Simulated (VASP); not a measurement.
Output of a VASP run:

OUTCAR:
```
 ion  position               nearest neighbor table
   1  0.498  0.000  0.000-  44 1.53  29 1.53  60 1.55   2 1.57
   2  0.621  0.129  0.129-  17 1.53   5 1.55   3 1.55   1 1.57
   3  0.747  0.253  0.004-  46 1.54   4 1.55   2 1.55  25 1.56
   4  0.871  0.379  0.129-  18 1.53  30 1.55   3 1.55  26 1.57
   5  0.747  0.004  0.253-  35 1.54   2 1.55   6 1.55  14 1.56
   6  0.871  0.129  0.379-  22 1.53  30 1.55   5 1.55  36 1.57
   7  0.998  0.001  0.001-  25 1.54   8 1.54  14 1.54  62 1.56
   8  0.121  0.127  0.127-   7 1.54  15 1.55   9 1.55  30 1.56
   9  0.246  0.249  0.999-  56 1.53  10 1.53  44 1.55   8 1.55
  10  0.369  0.375  0.122-  17 1.51   9 1.53  32 1.54  11 1.56
  11  0.499  0.500  1.000-  46 1.53  58 1.54  12 1.56  10 1.56
  12  0.625  0.631  0.122-  18 1.51  13 1.53  34 1.54  11 1.56
  13  0.750  0.754  0.999-  60 1.53  12 1.53  48 1.55  14 1.55
  14  0.873  0.879  0.127-   7 1.54  13 1.55  49 1.55   5 1.56
  15  0.246  0.999  0.249-  50 1.53  16 1.53  29 1.55   8 1.55
  16  0.369  0.122  0.375-  17 1.51  15 1.53  38 1.54  20 1.56
  17  0.482  0.245  0.245-  10 1.51  16 1.51   2 1.53  63 2.04
  18  0.755  0.518  0.245-  12 1.51  19 1.51   4 1.53  63 2.04
  19  0.878  0.631  0.375-  18 1.51  49 1.53  41 1.54  51 1.56
  20  0.499  1.000  0.501-  35 1.53  54 1.54  21 1.56  16 1.56
  21  0.625  0.122  0.631-  22 1.51  24 1.53  45 1.54  20 1.56
  22  0.755  0.245  0.518-  23 1.51  21 1.51   6 1.53  63 2.04
  23  0.878  0.375  0.631-  22 1.51  55 1.53  47 1.54  51 1.56
  24  0.750  0.999  0.754-  60 1.53  21 1.53  42 1.55  25 1.55
  25  0.873  0.127  0.879-   7 1.54  24 1.55  55 1.55   3 1.56
  26  1.000  0.501  0.000-  48 1.53  27 1.53  56 1.55   4 1.57
  27  0.122  0.627  0.123-  26 1.53  32 1.53  49 1.55  28 1.55
  28  0.250  0.750  0.998-  62 1.54  29 1.55  27 1.55  58 1.56
  29  0.373  0.878  0.123-   1 1.53  34 1.53  15 1.55  28 1.55
  30  0.996  0.253  0.253-  31 1.54   4 1.55   6 1.55   8 1.56
  31  0.123  0.376  0.376-  51 1.53  30 1.54  32 1.56  38 1.56
  32  0.245  0.502  0.245-  33 1.51  27 1.53  10 1.54  31 1.56
  33  0.368  0.632  0.359-  34 1.51  32 1.51  53 1.53  63 2.04
  34  0.498  0.755  0.245-  33 1.51  29 1.53  12 1.54  35 1.56
  35  0.624  0.877  0.376-  20 1.53   5 1.54  34 1.56  41 1.56
  36  1.000  0.000  0.502-  37 1.53  42 1.53  50 1.55   6 1.57
  37  0.122  0.123  0.627-  36 1.53  38 1.53  55 1.55  43 1.55
  38  0.245  0.245  0.502-  39 1.51  37 1.53  16 1.54  31 1.56
  39  0.368  0.359  0.632-  38 1.51  45 1.51  57 1.53  63 2.04
  40  0.641  0.632  0.632-  41 1.51  47 1.51  59 1.53  63 2.04
  41  0.755  0.755  0.502-  40 1.51  42 1.53  19 1.54  35 1.56
  42  0.877  0.878  0.627-  36 1.53  41 1.53  24 1.55  61 1.55
  43  0.250  0.998  0.750-  62 1.54  44 1.55  37 1.55  54 1.56
  44  0.373  0.123  0.878-   1 1.53  45 1.53   9 1.55  43 1.55
  45  0.498  0.245  0.755-  39 1.51  44 1.53  21 1.54  46 1.56
  46  0.624  0.376  0.877-  11 1.53   3 1.54  45 1.56  47 1.56
  47  0.755  0.502  0.755-  40 1.51  48 1.53  23 1.54  46 1.56
  48  0.877  0.627  0.878-  26 1.53  47 1.53  13 1.55  61 1.55
  49  0.001  0.754  0.249-  50 1.53  19 1.53  27 1.55  14 1.55
  50  0.124  0.876  0.375-  49 1.53  15 1.53  36 1.55  53 1.57
  51  0.000  0.500  0.501-  31 1.53  52 1.54  23 1.56  19 1.56
  52  0.127  0.624  0.624-  51 1.54  53 1.55  57 1.55  61 1.56
  53  0.253  0.747  0.497-  33 1.53  52 1.55  54 1.55  50 1.57
  54  0.376  0.873  0.624-  20 1.54  53 1.55  59 1.55  43 1.56
  55  0.001  0.249  0.754-  56 1.53  23 1.53  37 1.55  25 1.55
  56  0.124  0.375  0.876-   9 1.53  55 1.53  26 1.55  57 1.57
  57  0.253  0.497  0.747-  39 1.53  52 1.55  58 1.55  56 1.57
  58  0.376  0.624  0.873-  11 1.54  59 1.55  57 1.55  28 1.56
  59  0.502  0.747  0.747-  40 1.53  58 1.55  54 1.55  60 1.57
  60  0.625  0.876  0.876-  13 1.53  24 1.53   1 1.55  59 1.57
  61  0.002  0.750  0.750-  62 1.54  48 1.55  42 1.55  52 1.56
  62  0.125  0.875  0.875-  28 1.54  61 1.54  43 1.54   7 1.56
  63  0.561  0.438  0.438-  39 2.04  40 2.04  33 2.04  22 2.04  18 2.04  17 2.04
 Subroutine IBZKPT returns following result:
 Found      1 irreducible k-points:

 Following reciprocal coordinates:
            Coordinates               Weight
  0.000000  0.000000  0.000000      1.000000
 Subroutine IBZKPT_HF returns following result:
   k-points           NKPTS =      1   k-points in BZ     NKDIM =      1   number of bands    NBANDS=    160
   number of dos      NEDOS =    301   number of ions     NIONS =     63
   total plane-waves  NPLWV =  46656
   dimension x,y,z NGX =    36 NGY =   36 NGZ =   36
   dimension x,y,z NGXF=    72 NGYF=   72 NGZF=   72
   ions per type =              62   1
   PREC   = normal    normal or accurate (medium, high low for compatibility)
   ISTART =      1    job   : 0-new  1-cont  2-samecut
   ICHARG =      0    charge: 1-file 2-atom 10-const
...
```

File OSZICAR:
```
       N       E                     dE             d eps       ncg     rms          rms(c)
DAV:   1    -0.648832350324E+03   -0.64883E+03   -0.85182E+00   640   0.804E+00    0.413E+00
DAV:   2    -0.648861250645E+03   -0.28900E-01   -0.15039E-01   696   0.894E-01    0.251E+00
DAV:   3    -0.648845125055E+03    0.16126E-01   -0.17371E-02   736   0.325E-01    0.138E+00
DAV:   4    -0.648840353396E+03    0.47717E-02   -0.47802E-03   696   0.177E-01    0.735E-01
DAV:   5    -0.648839002642E+03    0.13508E-02   -0.11031E-03   712   0.875E-02    0.397E-01
DAV:   6    -0.648838603886E+03    0.39876E-03   -0.26475E-04   704   0.441E-02    0.215E-01
DAV:   7    -0.648838485954E+03    0.11793E-03   -0.68188E-05   704   0.231E-02    0.117E-01
DAV:   8    -0.648838450938E+03    0.35016E-04   -0.16185E-05   408   0.120E-02    0.655E-02
DAV:   9    -0.648838441014E+03    0.99240E-05   -0.65105E-06   408   0.833E-03
   1 F= -.64883844E+03 E0= -.64883844E+03  d E =-.127426E-11  mag=     2.0000
```

**OUTCAR**
```
------------------------ aborting loop because EDIFF is reached ----------------------------------------
  volume of cell :      365.00
      direct lattice vectors                 reciprocal lattice vectors
     7.146555159  0.000000000  0.000000000     0.139927556  0.000000000  0.000000000
     0.000000000  7.146555159  0.000000000     0.000000000  0.139927556  0.000000000
     0.000000000  0.000000000  7.146555159     0.000000000  0.000000000  0.139927556
 POSITION                                       TOTAL-FORCE (eV/Angst)
 -----------------------------------------------------------------------------------
      3.56121      0.00110      0.00167        -0.026030      0.028519      0.029993
      4.43709      0.92342      0.92391         0.041128     -0.051234     -0.058404
      5.33859      1.80662      0.02650        -0.001710      0.001774      0.011339
      6.22184      2.70796      0.92396         0.048035     -0.034338     -0.056406
      5.33859      0.02620      1.80689        -0.005542      0.002974      0.008458
      6.22171      0.92348      2.70834         0.054197     -0.052384     -0.033054
      7.13570      0.00958      0.00991        -0.008623      0.006809      0.013232
      0.86631      0.90432      0.90475         0.016368     -0.015062     -0.016571
      1.75841      1.78253      7.13844         0.014719      0.014846      0.030167
      2.63545      2.67713      0.87177        -0.020772      0.021445     -0.020925
      3.56869      3.57658      7.14413         0.001817     -0.003042      0.010367
      4.46803      4.50989      0.87180        -0.019169      0.015828     -0.019134
      5.36269      5.38678      7.13849        -0.018662     -0.012962      0.029005
      6.24075      6.27885      0.90476         0.020427     -0.013326     -0.017663
      1.75839      7.13813      1.78294         0.010607      0.017951      0.018432
      2.63544      0.87115      2.67753        -0.019738     -0.010779      0.022831
      3.44536      1.74798      1.74834        -0.042440      0.090507      0.095567
      5.39710      3.69986      1.74853        -0.088325      0.039174      0.090352
      6.27391      4.50972      2.67775         0.016438      0.021073      0.016776
      3.56885      7.14373      3.57700        -0.003504      0.004640     -0.005314
      4.46805      0.87118      4.51030        -0.015960     -0.010334      0.019314
      5.39710      1.74818      3.70025        -0.088776      0.086072      0.039564
      6.27403      2.67729      4.51012         0.012509      0.016134      0.025352
      5.36267      7.13818      5.38730        -0.015700      0.020147     -0.013113
      6.24099      0.90435      6.27930         0.011377     -0.011687     -0.017455
      7.14404      3.58394      0.00159        -0.027822      0.026028      0.033857
      0.87398      4.48044      0.87678         0.013808     -0.015211      0.001564
      1.78647      5.35870      7.13091        -0.010092      0.009412      0.026051
      2.66463      6.27118      0.87676         0.018278     -0.015115      0.002558
      7.11909      1.80658      1.80699        -0.004740      0.003349      0.006051
      0.87894      2.68661      2.68700         0.010350      0.000852      0.002742
      1.75307      3.58589      1.75356        -0.010665     -0.027568     -0.022417
      2.63033      4.51494      2.56303         0.090307     -0.095819     -0.029052
      3.55927      5.39213      1.75356         0.028607      0.015861     -0.020875
      4.45858      6.26638      2.68706         0.004426     -0.012192     -0.000439
      7.14400      0.00124      3.58457        -0.029207      0.026626      0.016747
      0.87400      0.87636      4.48082         0.017892      0.006333     -0.011783
      1.75306      1.75310      3.58628        -0.007938     -0.023613     -0.029252
      2.63060      2.56256      4.51510         0.083775     -0.027440     -0.082675
      4.58262      4.51484      4.51517         0.030486     -0.089647     -0.083704
      5.39225      5.39222      3.58644         0.016538      0.010178     -0.031530
      6.26890      6.27132      4.48094        -0.002966     -0.018171     -0.010885
      1.78657      7.13060      5.35902        -0.011564      0.017061      0.013992
      2.66477      0.87620      6.27170         0.016233      0.009118     -0.021216
      3.55951      1.75307      5.39260         0.020173     -0.022689      0.013272
      4.45856      2.68668      6.26686         0.003884     -0.001731     -0.016802
      5.39214      3.58585      5.39264         0.021328     -0.023352      0.009025
      6.26890      4.48038      6.27179        -0.003749     -0.011763     -0.021876
      0.00692      5.38666      1.78300        -0.018252     -0.008795      0.016067
      0.88367      6.26136      2.67977         0.019468     -0.016282     -0.028353
      0.00152      3.57650      3.57702        -0.004590     -0.001038     -0.005950
      0.90844      4.45605      4.45652         0.007334      0.006015      0.010192
      1.80586      5.33920      3.55504        -0.051836      0.056339      0.043574
      2.68918      6.23679      4.45637        -0.007681     -0.008372      0.013599
      0.00716      1.78274      5.38711        -0.022818      0.010033     -0.009233
      0.88386      2.67938      6.26203         0.016445     -0.030571     -0.029001
      1.80587      3.55457      5.33988        -0.046505      0.042568      0.047298
      2.68916      4.45613      6.23731        -0.007506      0.004419     -0.011453
      3.59067      5.33935      5.33983        -0.047755      0.049467      0.046502
      4.46589      6.26142      6.26203         0.030695     -0.018223     -0.026184
      0.01461      5.35871      5.35925        -0.016274      0.010487      0.007536
      0.89171      6.25357      6.25407         0.010704     -0.011047     -0.018677
...
```
(Selected blocks of OUTCAR.)

### POSCAR
```
C62Ge
1
    7.1465551589     0.0000000000     0.0000000000
    0.0000000000     7.1465551589     0.0000000000
    0.0000000000     0.0000000000     7.1465551589
C Ge
62 1
Direct
  0.4983118704   0.0001540789   0.0002332376
  0.6208708833   0.1292114652   0.1292806257
  0.7470151591   0.2527956291   0.0037081706
  0.8706075062   0.3789181809   0.1292873464
  0.7470164121   0.0036667138   0.2528335091
  0.8705891537   0.1292197288   0.3789717845
  0.9984805729   0.0013402197   0.0013868010
  0.1212206620   0.1265398449   0.1265994109
  0.2460498979   0.2494243690   0.9988641530
  0.3687716391   0.3746036899   0.1219845288
  0.4993576117   0.5004618713   0.9996608387
  0.6252000982   0.6310580707   0.1219883101
  0.7503874548   0.7537585195   0.9988710092
  0.8732528928   0.8785837610   0.1266013602
  0.2460478154   0.9988205594   0.2494817741
  0.3687711724   0.1218971970   0.3746601519
  0.4821008686   0.2445899522   0.2446414074
  0.7552032900   0.5177125897   0.2446682256
  0.8778927470   0.6310340840   0.3746911387
  0.4993804196   0.9996045201   0.5005203888
  0.6252040136   0.1219025180   0.6311159371
  0.7552036770   0.2446189066   0.5177666788
  0.8779098510   0.3746259531   0.6310901486
  0.7503854579   0.9988280725   0.7538311394
  0.8732870888   0.1265432460   0.8786470235
  0.9996481528   0.5014913322   0.0002229813
  0.1222939633   0.6269372478   0.1226862631
  0.2499764050   0.7498297788   0.9978102114
  0.3728553129   0.8775109588   0.1226832827
  0.9961569514   0.2527897201   0.2528470028
  0.1229876795   0.3759308043   0.3759853986
  0.2453022853   0.5017654847   0.2453712660
  0.3680551789   0.6317651551   0.3586386561
  0.4980396885   0.7545074697   0.2453719017
  0.6238784387   0.8768386906   0.3759943093
  0.9996423773   0.0001732088   0.5015795884
  0.1222961480   0.1226275684   0.6269901434
  0.2453012581   0.2453065435   0.5018196017
  0.3680940181   0.3585726215   0.6317862979
  0.6412354992   0.6317507894   0.6317964844
  0.7545237951   0.7545207953   0.5018422705
  0.8771914246   0.8775306084   0.6270068435
  0.2499897676   0.9977667971   0.7498742436
  0.3728754539   0.1226045929   0.8775832517
  0.4980739667   0.2453033174   0.7545727601
  0.6238756837   0.3759409632   0.8769063977
  0.7545084702   0.5017588099   0.7545790134
  0.8771915030   0.6269279696   0.8775965709
  0.0009680160   0.7537426823   0.2494904576
  0.1236497833   0.8761361219   0.3749735121
  0.0002131375   0.5004511999   0.5005236180
  0.1271151775   0.6235237587   0.6235906407
  0.2526890090   0.7471006999   0.4974484462
  0.3762902274   0.8726993860   0.6235684833
  0.0010015964   0.2494543461   0.7538058068
  0.1236758702   0.3749190951   0.8762305896
  0.2526914755   0.4973819167   0.7471964508
  0.3762871456   0.6235360230   0.8727708698
  0.5024330435   0.7471227551   0.7471888270
  0.6249007140   0.8761452968   0.8762300652
  0.0020447300   0.7498307967   0.7499062065
  0.1247750163   0.8750463767   0.8751174159
  0.5614604201   0.4383585761   0.4384387708
```

Task: Reconstruct the remaining input files.

Result: One answer among several that fit: the input of the run itself, HSE06 screened hybrid, plane waves, VASP's PBE PAW potentials (set 64).

**INCAR**
```
SYSTEM = C62Ge
PREC = Normal
ENCUT = 400
EDIFF = 1E-5
NELM = 50
ALGO = Normal
LREAL = Auto
LASPH = .TRUE.
ISMEAR = 0
SIGMA = 0.05
GGA = PE
LMAXMIX = 4
LWAVE = .FALSE.
LCHARG = .FALSE.
NELMIN = 4
ISYM = 0
ISPIN = 2
NUPDOWN = 2
MAGMOM = 63*0.0317
LORBIT = 10
HFSCREEN = 0.2
AEXX = 0.25
LHFCALC = .TRUE.
PRECFOCK = Fast
ISIF = 0
```

**KPOINTS**
```
K-points
0
G
1 1 1
```

POTCAR, in this order: C Ge (PBE.64 set). Program: vasp_gam. Read from the step before: WAVECAR.

The supercell is sampled at Γ alone, which is coarse: total energies, pressure and levels can be off, energies of defects by several tenths of an eV.

The cell is a supercell with a defect, built from C (diamond): Ge_C-vac_C. The cell's shape comes from a PBE relaxation.
